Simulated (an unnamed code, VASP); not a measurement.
# SiGeC2 (CuAu-ordered zincblende type (invented)): VASP beside the unnamed code, part 2 of 2

One calculation is typed for both programs; each brings its own data sets. How far apart do they land? The cell is generated by rule, not measured, and may not be a known phase. The structure shown is the end of the unnamed-code relaxation below.

VASP 6.6.1 and the unnamed code.

So far. Step 3 (VASP: single point, PBEsol, pair 1): The run ends at a pressure of 6.57 GPa, with forces up to 0.034 eV/Å.

**6. VASP: single point, PBEsol, pair 2**

Level of this step: PBEsol; plane waves and PAW (Si, Ge_d, C); invented cell (VASP).

The same cell, functional, mesh and smearing now go to VASP, with its own data sets.

File INCAR:

```
SYSTEM = SiGeC2
PREC = Accurate
ENCUT = 600
EDIFF = 1E-06
NELM = 120
ISMEAR = 0
SIGMA = 0.02
LREAL = .FALSE.
ALGO = Normal
GGA = PS
NBANDS = 19
LORBIT = 11
LWAVE = .FALSE.
LCHARG = .FALSE.
ISIF = 2
LASPH = .TRUE.
GGA_COMPAT = .FALSE.
EFERMI = MIDGAP
KPAR = 2
```

File POSCAR:

```
SiGeC2
1.0
    3.0925761393      0.0000000000      0.0000000000
    0.0000000000      3.0925761393      0.0000000000
    0.0000000000      0.0000000000      4.3592180396
Si Ge C
1 1 2
Direct
    0.0000000000      0.0000000000      0.0000000000
    0.5000000000      0.5000000000      0.5000000000
    0.0000000000      0.5000000000      0.2363497304
    0.5000000000      0.0000000000      0.7636502696
```

File KPOINTS:

```
Automatic mesh
0
Gamma
8 8 6
0 0 0
```

The projector-augmented-wave data sets are Si, Ge_d and C (PBE family, release 64).

On the command line:

```sh
> mpirun -np 2 vasp_std
```

Numbers of over 12 decimals in the logs are rounded to 6 here.

Log:

```text
[banner, memory and clock lines left out]
running    2 mpi-ranks, on    1 nodes
[...]
[... a notice as in an earlier step ...]

 LDA part: xc-table for (Slater+PW92), standard interpolation
 POSCAR, INCAR and KPOINTS ok, starting setup
[...]
entering main loop
       N       E                     dE             d eps       ncg     rms          rms(c)
DAV:   1     0.190988248501E+03    0.19099E+03   -0.14134E+04  2660   0.323E+03
DAV:   2    -0.776168582574E+01   -0.19875E+03   -0.18880E+03  2463   0.666E+02
DAV:   3    -0.323907894213E+02   -0.24629E+02   -0.24340E+02  2551   0.133E+02
DAV:   4    -0.333130236159E+02   -0.92223E+00   -0.92061E+00  3224   0.254E+01
[...]
DAV:  11    -0.296177603340E+02   -0.16782E-04   -0.74913E-05  2876   0.764E-02    0.189E-02
DAV:  12    -0.296177574206E+02    0.29134E-05   -0.93102E-06  3132   0.579E-02    0.852E-03
DAV:  13    -0.296177575326E+02   -0.11203E-06   -0.15697E-06  1619   0.173E-02
   1 F= -.29617758E+02 E0= -.29617758E+02  d E =0.000000E+00
```

Hardware: 2 MPI ranks of Intel Xeon Platinum 8375C at 2.90GHz (Ice Lake), shared host.

From OUTCAR (step 6):

```text
  Total        3.7128794      3.7128794      3.7056363      0.0000000      0.0000000     -0.0000000
  in kB      142.6829338    142.6829338    142.4045873      0.0000000      0.0000000     -0.0000000
  external PRESSURE =     142.5901516 kB  Pullay stress =       0.0000000 kB

 POSITION                                       TOTAL-FORCE (eV/Angst)
 -----------------------------------------------------------------------------------
      0.00000      0.00000      0.00000        -0.000000     -0.000000      0.000000
      1.54629      1.54629      2.17961        -0.000000      0.000000      0.000000
      0.00000      1.54629      1.03030        -0.000000     -0.000000      0.035398
      1.54629      0.00000      3.32892         0.000000     -0.000000     -0.035398
 -----------------------------------------------------------------------------------
    total drift:                                0.000000      0.000000      0.000000

  FREE ENERGIE OF THE ION-ELECTRON SYSTEM (eV)
  ---------------------------------------------------
  free  energy   TOTEN  =       -29.6177575326 eV

  energy  without entropy=      -29.6177575326  energy(sigma->0) =      -29.61775753

[... 1 part as in an earlier step ...]

[... 2 further parts left out ...]
[key lines of the parts left out:]
E-fermi :   8.9205
```

The run ends at a pressure of 14.26 GPa, with forces up to 0.035 eV/Å.

**7. Differences**

The two programs side by side:

```csv
quantity,unnamed code,VASP,difference
pressure (GPa),14.30,14.26,+0.04
gap on the k mesh (eV),1.342,1.338,+0.004
```

The largest component of a force difference here is 36 meV/Å. A gap on the mesh is an upper bound, since the band edges may lie between its points.

**8. The unnamed code: relaxation, PBEsol**

This run makes the geometry at which the two programs are then compared. The cell compared in this pair holds 45.68 Å³, against 41.69 Å³ for the pair before.

The structure compared here is the end of the unnamed-code relaxation.

File input.yaml:

```yaml
crystal:
  lattice:
    - [3.1872435717, 0.0, 0.0]
    - [0.0, 3.1872435717, 0.0]
    - [0.0, 0.0, 4.4970555998]
  atoms:
    - { symbol: Si, position: [0.0, 0.0, 0.0] }
    - { symbol: Ge, position: [0.5, 0.5, 0.5] }
    - { symbol: C, position: [0.0, 0.5, 0.2363449549] }
    - { symbol: C, position: [0.5, 0.0, 0.7636550451] }
kpoints:
  mp_grid: { grid: [8, 8, 6] }
hamiltonian:
  xc: pbesol
scf:
  occupations: { method: gaussian, width: 0.02 }
output:
  forces: true
  stress: true
  eigenvalues: true
  write_density: true
  write_potential: true
  elf: true
  volumetric_format: npy
relax:
  adjacent_minimum: "off"
  f_tol: 0.001
  max_steps: 60
  cell: { stress_tol: 0.02, fix: [volume] }
```

On the command line:

```sh
> dft run input.yaml --threads 4 --pin off --max-ram 8192MiB --backend cpu --events-out ev --progress --plain --runs-dir out
```

Log:

```text
[...]
Crystal: 4 atoms, lattice volume = 45.683 Å³
Basis set: ecut = 420 eV, 903 PW (Γ), exchange–correlation on 48×48×64 points (8 copies of the dense FFT grid, shifted against one another)
Bands: 17, of which v1, the nominal top of the filled ones, is band 13 counted from 1 (12 counted from 0)
Symmetry: 8 space group operations
[...]
k-points: 60 of 384 (time reversal used)
[...]
--- Relaxed structure (3 steps of the walk, 3 accepted, 1 SCFs on fresh bases) ---
[...]
cell:  # Å, volume = 45.6834 Å³
    - [3.186835, 0.0, 0]
    - [0.0, 3.186835, 0.0]
    - [0, 0.0, 4.498210]
  atoms:
    - { symbol: Si, position: [0, 0.0, 0] }
    - { symbol: Ge, position: [0.5, 0.5, 0.5] }
    - { symbol: C, position: [0, 0.5, 0.236328] }
    - { symbol: C, position: [0.5, 0.0, 0.763672] }
[key lines of the parts left out:]
SCF converged after 5 iterations
Free energy (F): -5368.088585 eV
Fermi energy:    10.720288 eV
P = ⅓ Tr σ = -5.6703 GPa (-56.703 kbar)
```

Run time: 4.5 s. Hardware: 4 threads of Arm Neoverse V2, shared host; peak memory 0.4 GiB.

**9. VASP: single point, PBEsol, pair 3**

The same cell, functional, mesh and smearing now go to VASP, with its own data sets.

INCAR is that of step 6.

File POSCAR:

```
SiGeC2
1.0
    3.1868345253      0.0000000000      0.0000000000
    0.0000000000      3.1868345253      0.0000000000
    0.0000000000      0.0000000000      4.4982101137
Si Ge C
1 1 2
Direct
    0.0000000000      0.0000000000      0.0000000000
    0.5000000000      0.5000000000      0.5000000000
    0.0000000000      0.5000000000      0.2363283814
    0.5000000000      0.0000000000      0.7636716186
```

KPOINTS is that of step 6.

On the command line:

```sh
> mpirun -np 2 vasp_std
```

Log:

```text
[... set-up lines as in an earlier step ...]
 entering main loop
       N       E                     dE             d eps       ncg     rms          rms(c)
DAV:   1     0.185790503338E+03    0.18579E+03   -0.14052E+04  2655   0.309E+03
DAV:   2    -0.723147335831E+01   -0.19302E+03   -0.18287E+03  2528   0.640E+02
DAV:   3    -0.319292665871E+02   -0.24698E+02   -0.24237E+02  2563   0.131E+02
DAV:   4    -0.328669801576E+02   -0.93771E+00   -0.93557E+00  3140   0.255E+01
[...]
DAV:  11    -0.297091609120E+02   -0.18049E-04   -0.70640E-05  2960   0.749E-02    0.142E-02
DAV:  12    -0.297091591087E+02    0.18034E-05   -0.69450E-06  3091   0.454E-02    0.637E-03
DAV:  13    -0.297091591904E+02   -0.81695E-07   -0.10556E-06  1585   0.127E-02
   1 F= -.29709159E+02 E0= -.29709159E+02  d E =0.000000E+00
```

From OUTCAR (step 9):

```text
  Total       -1.6180721     -1.6180721     -1.6255859      0.0000000     -0.0000000      0.0000000
  in kB      -56.7478876    -56.7478876    -57.0114062      0.0000000     -0.0000000      0.0000000
  external PRESSURE =     -56.8357272 kB  Pullay stress =       0.0000000 kB

 POSITION                                       TOTAL-FORCE (eV/Angst)
 -----------------------------------------------------------------------------------
      0.00000      0.00000      0.00000         0.000000     -0.000000     -0.000000
      1.59342      1.59342      2.24911         0.000000      0.000000     -0.000000
      0.00000      1.59342      1.06305         0.000000     -0.000000      0.027721
      1.59342      0.00000      3.43516        -0.000000     -0.000000     -0.027721
 -----------------------------------------------------------------------------------
    total drift:                                0.000000      0.000000      0.000000

  FREE ENERGIE OF THE ION-ELECTRON SYSTEM (eV)
  ---------------------------------------------------
  free  energy   TOTEN  =       -29.7091591904 eV

  energy  without entropy=      -29.7091591904  energy(sigma->0) =      -29.70915919

[... 1 part as in an earlier step ...]

[... 2 further parts left out ...]
[key lines of the parts left out:]
E-fermi :   7.8917
```

The run ends at a pressure of -5.68 GPa, with forces up to 0.028 eV/Å.

**10. Side by side**

Compared:

| quantity | unnamed code | VASP | difference |
| --- | --- | --- | --- |
| pressure (GPa) | -5.67 | -5.68 | +0.01 |
| gap on the k mesh (eV) | 1.399 | 1.396 | +0.003 |

The largest component of a force difference here is 28 meV/Å. A gap on the mesh is an upper bound, since the band edges may lie between its points.

**11. What came out**

```
r.m.s. force difference (single point, PBEsol, pair 1)         : 14 meV/Å
r.m.s. force difference (single point, PBEsol, pair 2)         : 15 meV/Å
difference in gap on the k mesh (single point, PBEsol, pair 3) : 0.0031 eV
r.m.s. force difference (single point, PBEsol, pair 3)         : 12 meV/Å
```

What this shows: The r.m.s. force difference is 15 meV/Å (single point, PBEsol, pair 2), beyond the 12 meV/Å picked in this series as the mark of a large difference. What causes the difference of the single point, PBEsol, pair 1 pair stays open here. What causes the difference of the single point, PBEsol, pair 2 pair stays open here. 4 further pairs of this series are not shown here. Such differences can come from data sets, numerical settings and the points named under the comparisons, not from the functional's error against experiment.

[Lines on the potential files, build, host, timing and source positions are cut from VASP's logs without a mark.]

[Logs are printed without paths, hosts, clocks, repeated set-up lines and the standing remarks that a program may print on its own settings, such as how far it seeks lower states.]

[Hosts, paths, dates, database ids (printed as entryN), source tags and the programs' standing remarks are cut or masked in the printed files.]

[VASP runs that did not converge can be left out without a line of their own.]
